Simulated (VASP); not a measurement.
All values below come from PBEsol GGA, VASP's PBE PAW potentials (set 64) (plane waves; VASP 6.6.1).

VASP input:

**INCAR**
```
# general
SYSTEM               =  ZnSe
PREC                 =  Accurate
ENCUT                =  500   # plane-wave cut-off (eV)
LREAL                =  .FALSE.
LASPH                =  .TRUE.   # aspherical one-centre terms

# electronic loop
EDIFF                =  1E-6
NELM                 =  100   # most electronic steps
ALGO                 =  Normal
LMAXMIX              =  4   # l cut-off of mixed one-centre charges

# smearing
ISMEAR               =  0
SIGMA                =  0.05

# functional
GGA                  =  PS   # PBEsol

# ions
IBRION               =  2
NSW                  =  30
ISIF                 =  3
EDIFFG               =  -0.01   # ionic stop

# output
LWAVE                =  .FALSE.
LCHARG               =  .FALSE.

# other
LATTICE_CONSTRAINTS  =  .FALSE. .FALSE. .TRUE.
```

File KPOINTS:
```
Regular mesh
0
gamma
  6 6 4
0 0 0
```

**POSCAR**
```
ZnSe
1.0
  3.9874566796   0.0000000000   0.0000000000
  0.0000000000   3.9874566796   0.0000000000
  0.0000000000   0.0000000000   5.6449031948
Zn Se
2 2
direct
  0.0000000000   0.0000000000   0.0000000000
  0.5000000000   0.5000000000   0.5000000000
  0.5000000000   0.0000000000   0.2500000000
  0.0000000000   0.5000000000   0.7500000000
```

POTCAR, in this order: Zn Se (PBE.64 set). Program: vasp_std.

What VASP printed:

### OSZICAR
```
       N       E                     dE             d eps       ncg     rms          rms(c)
DAV:   1     0.222379486185E+03    0.22238E+03   -0.17114E+04  1328   0.185E+03
DAV:   2     0.523554983180E+01   -0.21714E+03   -0.21202E+03  1404   0.360E+02
DAV:   3    -0.138086942025E+02   -0.19044E+02   -0.18971E+02  1554   0.109E+02
DAV:   4    -0.141509325327E+02   -0.34224E+00   -0.34199E+00  1458   0.150E+01
DAV:   5    -0.141538619689E+02   -0.29294E-02   -0.29292E-02  1554   0.132E+00    0.708E+00
DAV:   6    -0.135540047542E+02    0.59986E+00   -0.17716E+00  1672   0.396E+01    0.541E+00
DAV:   7    -0.135491421883E+02    0.48626E-02   -0.10294E+00  1380   0.643E+00    0.220E+00
DAV:   8    -0.135439585678E+02    0.51836E-02   -0.27972E-02  1698   0.270E+00    0.698E-01
DAV:   9    -0.135431392506E+02    0.81932E-03   -0.74316E-03  1604   0.172E+00    0.109E-01
DAV:  10    -0.135431635623E+02   -0.24312E-04   -0.63611E-04  1522   0.356E-01    0.639E-02
DAV:  11    -0.135432340415E+02   -0.70479E-04   -0.21596E-04  1688   0.158E-01    0.145E-02
DAV:  12    -0.135432307419E+02    0.32996E-05   -0.76452E-05  1776   0.164E-01    0.479E-03
DAV:  13    -0.135432317621E+02   -0.10202E-05   -0.78590E-06  1440   0.315E-02    0.292E-03
DAV:  14    -0.135432315095E+02    0.25265E-06   -0.86380E-07   906   0.120E-02
   1 F= -.13543232E+02 E0= -.13543232E+02  d E =-.135432E+02
       N       E                     dE             d eps       ncg     rms          rms(c)
DAV:   1    -0.135433690906E+02   -0.13733E-03   -0.24277E-03  1518   0.724E-01    0.847E-02
DAV:   2    -0.135432657587E+02    0.10333E-03   -0.51868E-04  1500   0.481E-01    0.365E-02
DAV:   3    -0.135432484403E+02    0.17318E-04   -0.22975E-05  1504   0.497E-02    0.181E-02
DAV:   4    -0.135432433120E+02    0.51283E-05   -0.52275E-06  1368   0.248E-02    0.445E-03
DAV:   5    -0.135432431261E+02    0.18589E-06   -0.15147E-06   766   0.203E-02
   2 F= -.13543243E+02 E0= -.13543243E+02  d E =-.116166E-04
```

### OUTCAR
```
------------------------ aborting loop because EDIFF is reached ----------------------------------------
  FORCE on cell =-STRESS in cart. coord.  units (eV):
  Direction    XX          YY          ZZ          XY          YZ          ZX
  --------------------------------------------------------------------------------------
  Total        0.0531747      0.0531747      0.0109783      0.0000000      0.0000000     -0.0000000
  in kB        0.9497284      0.9497284      0.1960774      0.0000000      0.0000000     -0.0000000
  external PRESSURE =       0.6985114 kB  Pullay stress =       0.0000000 kB
  volume of cell :       89.70
      direct lattice vectors                 reciprocal lattice vectors
     3.987456680  0.000000000  0.000000000     0.250786424  0.000000000  0.000000000
     0.000000000  3.987456680  0.000000000     0.000000000  0.250786424  0.000000000
     0.000000000  0.000000000  5.641885612     0.000000000  0.000000000  0.177245706
  FREE ENERGIE OF THE ION-ELECTRON SYSTEM (eV)
  ---------------------------------------------------
  free  energy   TOTEN  =       -13.5432431261 eV

  energy  without entropy=      -13.5432431261  energy(sigma->0) =      -13.54324313

 reached required accuracy - stopping structural energy minimisation
```
(Selected blocks of OUTCAR.)

### CONTCAR
```
ZnSe
   1.00000000000000
     3.9874566796000002    0.0000000000000000    0.0000000000000000
     0.0000000000000000    3.9874566796000002    0.0000000000000000
     0.0000000000000000    0.0000000000000000    5.6418856119385508
  Zn              Se
     2     2
Direct
     1.0000000000000000    0.0000000000000000    0.0000000000000000
     0.5000000000000000    0.5000000000000000    0.5000000000000000
     0.5000000000000000    1.0000000000000000    0.2500000000000000
     1.0000000000000000    0.5000000000000000    0.7500000000000000
```

The compound is ZnSe in the zinc blende structure. This cell is a film held at an in-plane strain of +0 % and +0 %. Symmetry was kept, so distortions that lower it aren't found.
